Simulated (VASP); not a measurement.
VASP runs on SrPd (space group Cmcm) share one base input (PBEsol GGA, plane waves, VASP's PBE PAW potentials (set 64)) and change the settings named in each case.

### POSCAR
```
SrPd
1
    2.0832160000    -5.5551570000     0.0000000000
    2.0832160000     5.5551570000     0.0000000000
    0.0000000000     0.0000000000     4.4304990000
Sr Pd
2 2
Direct
  0.8606900000   0.1393100000   0.7500000000
  0.1393100000   0.8606900000   0.2500000000
  0.5705900000   0.4294100000   0.7500000000
  0.4294100000   0.5705900000   0.2500000000
```

**INCAR**
```
# general
SYSTEM  = SrPd
PREC    = Accurate
ENCUT   = 300   # plane-wave cut-off (eV)
LREAL   = .False.   # projection in real space or not
LASPH   = .True.   # aspherical one-centre terms

# electronic loop
EDIFF   = 1E-6
NELM    = 100   # most electronic steps
ALGO    = Normal   # blocked Davidson
LMAXMIX = 4   # l cut-off of mixed one-centre charges

# smearing
ISMEAR  = -1
SIGMA   = 0.136   # width (eV)

# functional
GGA     = PS   # PBEsol

# ions
ISIF    = 2

# output
LWAVE   = .False.
LCHARG  = .False.
```

KPOINTS:
```
K-points
0
gamma
6 6 5
0 0 0
```

POTCAR, in this order: Sr_sv Pd (PBE.64 set). Program: vasp_std.

```csv
change,E(σ→0) (eV/atom),pressure (GPa),largest force (eV/Å),−TS (eV)
base run,-4.4424,1.17,0.091,-0.0764
"GGA removed, POTCAR Sr_sv Pd (LDA.64 set)",-4.7742,(withheld),(withheld),(withheld)
"GGA_COMPAT = .FALSE., LNONCOLLINEAR = .TRUE., LSORBIT = .TRUE., MAGMOM = 0.0 0.0 0.0 0.0 0.0 0.0 0.0 0.0 0.0 0.0 0.0 0.0, program vasp_ncl",-4.5020,1.17,(withheld),-0.0764
KPOINTS 2×2×2 Γ-centred mesh,-4.5141,0.05,0.145,-0.0311
```

Q: Some entries are withheld; supply them.

A: 
- GGA removed, POTCAR Sr_sv Pd (LDA.64 set), pressure (GPa): -1.19
- GGA removed, POTCAR Sr_sv Pd (LDA.64 set), largest force (eV/Å): 0.030
- GGA removed, POTCAR Sr_sv Pd (LDA.64 set), −TS (eV): -0.0756
- GGA_COMPAT = .FALSE., LNONCOLLINEAR = .TRUE., LSORBIT = .TRUE., MAGMOM = 0.0 0.0 0.0 0.0 0.0 0.0 0.0 0.0 0.0 0.0 0.0 0.0, program vasp_ncl, largest force (eV/Å): 0.092

Energies of different potentials or functionals have different zeros.  At 300 eV the pressure can carry a Pulay error.

Left out are runs that ran out of time, are held back, or changed the cell or the kind of run, fixed moments of cells without a moment, rows past the twelfth, gaps on odd meshes, pressures of charged cells and columns that move by less than the noise.

The structure comes from a computed database's SrPd entry (Cmcm); how it stands against other phases isn't given here. The cell was not relaxed at this level, forces remain on its atoms, its lattice was scaled by up to 2.5 %.
